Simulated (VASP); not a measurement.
# LiRh (Fd-3m) in VASP: a series of runs, part 2 of 2

VASP 6.6.1. Earlier steps stand in the parts before.

## Step 4: Relaxation of cell and atoms, PBE

This run uses another cell than the first one, of 15.34 Å³/atom.

File INCAR:

```
SYSTEM = LiRh
PREC = Accurate ; ENCUT = 600
EDIFF = 1E-7 ; ISMEAR = 0
SIGMA = 0.1 ; LREAL = .False.
LASPH = .True. ; NELM = 100
ALGO = Normal ; ISIF = 3
LWAVE = .False. ; LCHARG = .False.
GGA = PE ; IBRION = 2
NSW = 90 ; EDIFFG = -0.04
```

File KPOINTS:

```
Automatic mesh
0
Gamma
  6 6 6
  0 0 0
```

File POSCAR:

```
LiRh
1.0
    0.0000000000      3.1307254700      3.1307254700
    3.1307254700      0.0000000000      3.1307254700
    3.1307254700      3.1307254700      0.0000000000
Li Rh
2 2
Direct
    0.5000000000      0.5000000000      0.5000000000
    0.7500000000      0.7500000000      0.7500000000
    0.0000000000      0.0000000000      0.0000000000
    0.2500000000      0.2500000000      0.2500000000
```

Potentials or basis: VASP PAW PBE potentials, release 64 (Li_sv, Rh_pv).

The run is started by

```bash
> cat potpaw_PBE.64/Li_sv/POTCAR potpaw_PBE.64/Rh_pv/POTCAR > POTCAR
> mpirun -np 1 vasp_std > vasp.out
```

OUTCAR:

```text
SYSTEM = LiRh
   PREC = Accurate
   ENCUT = 600
   EDIFF = 1E-7
   ISMEAR = 0
   LREAL = .False.
   LASPH = .True.
   NELM = 100
   ISIF = 3
   GGA = PE
   IBRION = 2
   NSW = 90
   EDIFFG = -0.04

 ion  position               nearest neighbor table
   1  0.500  0.500  0.500-   4 2.71   4 2.71   4 2.71   4 2.71
   2  0.750  0.750  0.750-   3 2.71   3 2.71   3 2.71   3 2.71
   3  0.000  0.000  0.000-   2 2.71   2 2.71   2 2.71   2 2.71   4 2.71   4 2.71   4 2.71   4 2.71

   4  0.250  0.250  0.250-   3 2.71   3 2.71   3 2.71   1 2.71   3 2.71   1 2.71   1 2.71   1 2.71

  LATTYP: Found a face centered cubic cell.
 ALAT       =     6.2614509400

  Lattice vectors:

 A1 = (   0.0000000000,   3.1307254700,   3.1307254700)
 A2 = (   3.1307254700,   0.0000000000,   3.1307254700)
 A3 = (   3.1307254700,   3.1307254700,   0.0000000000)

Analysis of symmetry for initial positions (statically):
=====================================================================
 Subroutine PRICEL returns:
 Original cell was already a primitive cell.

 Routine SETGRP: Setting up the symmetry group for a
 face centered cubic supercell.

 Subroutine GETGRP returns: Found 48 space group operations
 (whereof 24 operations were pure point group operations)
 out of a pool of 48 trial point group operations.

The static configuration has the point symmetry T_d .
 The point group associated with its full space group is O_h .

Analysis of symmetry for dynamics (positions and initial velocities):
=====================================================================
 Subroutine PRICEL returns:
 Original cell was already a primitive cell.

 Routine SETGRP: Setting up the symmetry group for a
 face centered cubic supercell.

 Subroutine GETGRP returns: Found 48 space group operations
 (whereof 24 operations were pure point group operations)
 out of a pool of 48 trial point group operations.

The dynamic configuration has the point symmetry T_d .
 The point group associated with its full space group is O_h .

[... 101 lines left out ...]
   POTIM  = 0.5000    time-step for ionic-motion
   TEBEG  =    0.0;   TEEND  =   0.0 temperature during run
   PSTRESS=    0.0 pullay stress
   NELECT =      36.0000    total number of electrons
   NUPDOWN=      -1.0000    fix difference up-down
   EMIN   =  10.00;   EMAX   =-10.00  energy-range for DOS
   EFERMI =   0.00;   METHOD = LEGACY
   ISMEAR =     0;   SIGMA  =   0.10  broadening in eV -4-tet -1-fermi 0-gaus
   EFERMI_NEDOS =   21; number of points for ismear=-14 and -15
   IALGO  =     38    algorithm
   IMIX   =      4    mixing-type and parameters
     AMIX     =   0.40;   BMIX     =  1.00
     AMIX_MAG =   1.60;   BMIX_MAG =  1.00
  volume/ion in A,a.u.               =      15.34       103.54
  Fermi-wavevector in a.u.,A,eV,Ry     =   1.370421  2.589720 25.552473  1.878054
  Thomas-Fermi vector in A             =   2.496209
   LORBIT       =      0    0 simple, 1 ext, 2 COOP (PROOUT), +10 PAW based schemes
   GGA     = PE    functional components
   LHFCALC =     F    Hartree Fock is set to
   AEXX    =    0.0000 exact exchange contribution
   IVDW    =     0    specifies the selected vdW correction
   LEPSILON=     F    determine dielectric tensor
   LRPA    =     F    only Hartree local field effects (RPA)
 conjugate gradient relaxation of ions
 non-spin polarized calculation
 Gauss-broadening in eV      SIGMA  =   0.10
  energy-cutoff  :      600.00
  volume of cell :       61.37
 maximum number of plane-waves:      2085
   NGX = 17   NGY = 17   NGZ = 17

--------------------------------------- Ionic step        1  -------------------------------------------

 number of electron      36.0000016 magnetization

 Free energy of the ion-electron system (eV)
  ---------------------------------------------------
  ext. energy  EPLUGINS =         0.00000000
  ---------------------------------------------------
  free energy    TOTEN  =       -18.36266608 eV

  energy without entropy =      -18.32655401  energy(sigma->0) =      -18.34461005

------------------------ aborting loop because EDIFF is reached ----------------------------------------

  FORCE on cell =-STRESS in cart. coord.  units (eV):
  Direction    XX          YY          ZZ          XY          YZ          ZX
  --------------------------------------------------------------------------------------
  -------------------------------------------------------------------------------------
  Total       -4.1409140     -4.1409140     -4.1409140     -0.0000000      0.0000000     -0.0000000
  in kB     -108.1040179   -108.1040179   -108.1040179     -0.0000000      0.0000000     -0.0000000
  external PRESSURE =    -108.1040179 kB  Pullay stress =       0.0000000 kB
[... 63 lines left out ...]
--------------------------------------- Ionic step        3  -------------------------------------------

 number of electron      35.9999999 magnetization

 Free energy of the ion-electron system (eV)
  ---------------------------------------------------
  ext. energy  EPLUGINS =         0.00000000
  ---------------------------------------------------
  free energy    TOTEN  =       -18.67915415 eV

  energy without entropy =      -18.65030055  energy(sigma->0) =      -18.66472735

 E-fermi :   6.6398     XC(G=0): -11.3009

 val. band max:        6.5866302412   @ k =  -0.3333   0.3333   0.1667
 cond. band min:       6.6656252180   @ k =  -0.3333   0.5000   0.1667
 fundamental gap:      0.0789949767
 Fermi energy:         6.6398061634

 k-point     1 :       0.0000    0.0000    0.0000
  band No.  band energies     occupation
      1     -39.6820      2.00000
      2     -39.6820      2.00000
      3     -39.6820      2.00000
      4     -39.3863      2.00000
      5     -39.3863      2.00000
      6     -39.3863      2.00000
[... 420 lines left out ...]
  FREE ENERGIE OF THE ION-ELECTRON SYSTEM (eV)
  ---------------------------------------------------
  free  energy   TOTEN  =       -18.6791541478 eV

  energy  without entropy=      -18.6503005473  energy(sigma->0) =      -18.66472735

 reached required accuracy - stopping structural energy minimisation
```

OSZICAR:

```text
N       E                     dE             d eps       ncg     rms          rms(c)
DAV:   1     0.391066144238E+03    0.39107E+03   -0.22863E+04   712   0.196E+03
DAV:   2    -0.111358101073E+01   -0.39218E+03   -0.38509E+03   770   0.541E+02
DAV:   3    -0.181759831876E+02   -0.17062E+02   -0.16732E+02  1152   0.937E+01
DAV:   4    -0.196176214811E+02   -0.14416E+01   -0.14281E+01   936   0.206E+01
[... 31 lines left out ...]
DAV:   6    -0.186791501329E+02   -0.71582E-05   -0.18475E-05   924   0.375E-02    0.120E-02
DAV:   7    -0.186791538014E+02   -0.36685E-05   -0.32938E-06   972   0.153E-02    0.152E-03
DAV:   8    -0.186791540390E+02   -0.23755E-06   -0.29404E-07   572   0.412E-03    0.612E-04
DAV:   9    -0.186791541720E+02   -0.13304E-06   -0.55128E-08   370   0.202E-03    0.551E-05
DAV:  10    -0.186791541478E+02    0.24265E-07   -0.77224E-09   352   0.724E-04
   3 F= -.18679154E+02 E0= -.18664727E+02  d E =-.316488E+00
```

It took 93 s on 1 thread of Intel Xeon 6975P-C (Granite Rapids), shared host; peak memory 0.22 GiB.

What came out:

```
Free energy                           : -18.6792 eV
Relaxed volume                        : 13.30 Å³/atom
Relaxed cell                          : a = 4.221 Å, b = 4.221 Å, c = 4.221 Å, α = 60.00°, β = 60.00°, γ = 60.00°
Space group after relaxing (to 0.1 Å) : Fd-3m (No. 227)
Energy gained by relaxing             : 79.1 meV/atom
Ionic steps                           : 3
Pressure after relaxing               : 0.0 GPa
Band gap on the k mesh                : zero (bands 18 and 19 overlap by 0.37 eV)
```

The path:
```tsv
step	energy change (eV)	largest force (eV/Å)	pressure (GPa)	volume (Å³)
1	0.0000	0.0000	-10.81	61.37
2	-0.3144	0.0000	1.20	52.63
3	-0.3165	0.0000	0.02	53.19
```

Final structure:
```cif
data_structure
_symmetry_space_group_name_H-M 'P 1'
_symmetry_Int_Tables_number 1
_cell_length_a 4.2214
_cell_length_b 4.2214
_cell_length_c 4.2214
_cell_angle_alpha 60.000
_cell_angle_beta 60.000
_cell_angle_gamma 60.000
_cell_volume 53.19
loop_
_atom_site_label
_atom_site_type_symbol
_atom_site_fract_x
_atom_site_fract_y
_atom_site_fract_z
_atom_site_occupancy
Li1 Li 0.50000 0.50000 0.50000 1
Li2 Li 0.75000 0.75000 0.75000 1
Rh1 Rh 0.00000 0.00000 0.00000 1
Rh2 Rh 0.25000 0.25000 0.25000 1
```

Caveat: the cutoff is under 1.25 times the usual one of these potentials, so pressure, stress and relaxed cells hold a basis-set (Pulay) error.

## Step 5: Overview

```csv
task,spin,cell,k mesh,cutoff (eV),gap on the mesh (eV)
single point,"collinear, ferromagnetic start","a = 4.224 Å, angles 60.0°, 4 atoms",14 × 14 × 14,520,none
single point,off,"a = 4.228 Å, angles 60.0°, 4 atoms",6 × 6 × 6,520,none
relaxation of cell and atoms,off,"relaxed from a = 4.428 Å, angles 60.0°, 4 atoms",6 × 6 × 6,600,none
```

Alike in all rows: level PBE; potentials or basis VASP PAW PBE potentials, release 64 (Li_sv, Rh_pv); smearing gaussian 0.1 eV.

Caveats: the cutoff is under 1.25 times the usual one of these potentials, so pressure, stress and relaxed cells hold a basis-set (Pulay) error.

Total energies depend on the potentials used, so only differences within one code and one set of settings carry meaning.

The gap in the log of VASP goes by the Fermi energy; the results here count the filled bands.